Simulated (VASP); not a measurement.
The input files of a VASP run:

INCAR:
```
SYSTEM = Li2S
PREC = Accurate
ENCUT = 520
EDIFF = 1E-6
NELM = 60
ALGO = Normal
LREAL = .FALSE.
LASPH = .TRUE.
ISMEAR = 0
SIGMA = 0.05
GGA = PE
LWAVE = .FALSE.
LCHARG = .FALSE.
ISIF = 2
IMIX = 1
AMIX = 1.9
BMIX = 0.0001
```

**POSCAR**
```
Li2S
1
    0.0000000000     2.8600000000     2.8600000000
    2.8600000000     0.0000000000     2.8600000000
    2.8600000000     2.8600000000     0.0000000000
Li S
2 1
Direct
  0.2500000000   0.2500000000   0.2500000000
  0.7500000000   0.7500000000   0.7500000000
  0.0000000000   0.0000000000   0.0000000000
```

KPOINTS:
```
Automatic mesh
0
Gamma
6 6 6
0 0 0
```

POTCAR, in this order: Li_sv S (PBE.64 set). Program: vasp_std.

The resulting files:

standard output:
```
 POSCAR found type information on POSCAR LiS
 POSCAR found :  2 types and       3 ions
 Reading from existing POTCAR
 Reading from existing POTCAR
 LDA part: xc-table for (Slater+PW92), standard interpolation
 POSCAR, INCAR and KPOINTS ok, starting setup
 WAVECAR not read
 entering main loop
       N       E                     dE             d eps       ncg     rms          rms(c)
DAV:   1     0.439406556214E+02    0.43941E+02   -0.55842E+03   320   0.116E+03
DAV:   2    -0.586642569511E+01   -0.49807E+02   -0.48168E+02   404   0.203E+02
DAV:   3    -0.120185283164E+02   -0.61521E+01   -0.61343E+01   568   0.598E+01
DAV:   4    -0.122923491942E+02   -0.27382E+00   -0.27360E+00   470   0.140E+01
DAV:   5    -0.123007392395E+02   -0.83900E-02   -0.83885E-02   494   0.224E+00    0.384E+00
DAV:   6    -0.146933529664E+02   -0.23926E+01   -0.22114E+01   340   0.213E+01    0.826E+00
DAV:   7    -0.383328402710E+02   -0.23639E+02   -0.19164E+02   326   0.619E+01    0.228E+01
DAV:   8    -0.198936049527E+03   -0.16060E+03   -0.15120E+03   376   0.169E+02    0.625E+01
DAV:   9    -0.102247189231E+04   -0.82354E+03   -0.80596E+03   598   0.223E+02    0.805E+02
DAV:  10    -0.407968048648E+04   -0.30572E+04   -0.27045E+04   436   0.119E+03    0.154E+03
DAV:  11    -0.727035347700E+04   -0.31907E+04   -0.36884E+04   640   0.542E+02    0.352E+03
DAV:  12    -0.127176696361E+05   -0.54473E+04   -0.66953E+04   590   0.166E+03    0.535E+03
DAV:  13    -0.173981461602E+05   -0.46805E+04   -0.67736E+04   640   0.118E+03    0.698E+03
DAV:  14    -0.236220495215E+05   -0.62239E+04   -0.94291E+04   622   0.223E+03    0.845E+03
DAV:  15    -0.295825446091E+05   -0.59605E+04   -0.10050E+05   640   0.189E+03    0.971E+03
DAV:  16    -0.370578193767E+05   -0.74753E+04   -0.12951E+05   632   0.274E+03    0.109E+04

 -----------------------------------------------------------------------------
|                                                                             |
|     EEEEEEE  RRRRRR   RRRRRR   OOOOOOO  RRRRRR      ###     ###     ###     |
|     E        R     R  R     R  O     O  R     R     ###     ###     ###     |
|     E        R     R  R     R  O     O  R     R     ###     ###     ###     |
|     EEEEE    RRRRRR   RRRRRR   O     O  RRRRRR       #       #       #      |
|     E        R   R    R   R    O     O  R   R                               |
|     E        R    R   R    R   O     O  R    R      ###     ###     ###     |
|     EEEEEEE  R     R  R     R  OOOOOOO  R     R     ###     ###     ###     |
|                                                                             |
|     ERROR FEXCP: supplied Exchange-correletion table                        |
|      is too small, maximal index : 4123                                     |
|                                                                             |
|       ---->  I REFUSE TO CONTINUE WITH THIS SICK JOB ... BYE!!! <----       |
|                                                                             |
 -----------------------------------------------------------------------------
```

Task: From input and log, find the fault in this run and mend it.

Result: The cause: simple mixing (IMIX = 1) with AMIX above 1 overshoots. VASP stops with an error: ERROR FEXCP: supplied Exchange-correletion table is too small, maximal index : 4123 ----> I REFUSE TO CONTINUE WITH THIS SICK JOB ... BYE!!! <---- To mend it, remove IMIX, remove AMIX, remove BMIX.

The mended run (PBE GGA, plane waves, VASP's PBE PAW potentials (set 64)) converges, and its OSZICAR ends with
```
   1 F= -.11995583E+02 E0= -.11995583E+02  d E =-.216954E-14
```

The compound is Li2S in the antifluorite structure. The cell was not relaxed at this level.
